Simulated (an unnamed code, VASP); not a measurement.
One calculation of PIr, two programs

```
Ir P
1.0
     0.00000    2.73551    2.73551
     2.73551    0.00000    2.73551
     2.73551    2.73551    0.00000
Ir P
1 1
Direct
  0.00000 0.00000 0.00000
  0.25000 0.25000 0.25000
```

Alike in both runs: task relaxation of cell and atoms; functional LDA; k mesh 12 × 12 × 12; occupations fermi-dirac, width 0.05 eV; no spin polarisation.

|  | VASP | unnamed code |
| --- | --- | --- |
| version | VASP 6.6.1 | unnamed code |
| potentials or method | VASP PAW LDA potentials, release 64 (Ir, P) | PAW with the unnamed code's default frozen-core files, scalar-relativistic |
| plane-wave cutoff (eV) | 600 | 420 |
| valence electrons in the cell | 14 | 22 |

The unnamed code gave:

| Item | Value |
| --- | --- |
| relaxed volume (Å³/atom) | 17.29 |
| relaxed cell length with the largest relative difference (Å) | 3.657 |
| energy change over the relaxation (meV/atom) | -259 |

Q: Which values does VASP return?

A: Relaxed volume (Å³/atom): 17.39; relaxed cell length with the largest relative difference (Å): 3.664; energy change over the relaxation (meV/atom): -242.

The two sets of potentials don't hold the same shells in valence.

Caveats: the volume moved by over 15 % (VASP). The runs have no spin-orbit coupling, so splittings on Ir are missing.

How long it took:

|  | VASP | unnamed code |
| --- | --- | --- |
| wall time | not given | 19 s |
| run on | 1 core | 1 thread |
| processor | Intel Xeon 6975P-C (Granite Rapids) | AMD EPYC 7R43 (Zen 3) |
| launch command | `mpirun -np 1 vasp_std > vasp.out` | `dft run input.yaml --threads 1 --pin off --max-ram 2048MiB --backend cpu --events-out ev --progress --plain --runs-dir out` |

Each time is that of a single run on a host shared with other jobs, which can slow it. The unnamed code's time covers its whole relaxation, of 5 steps. The unnamed code was a development build.
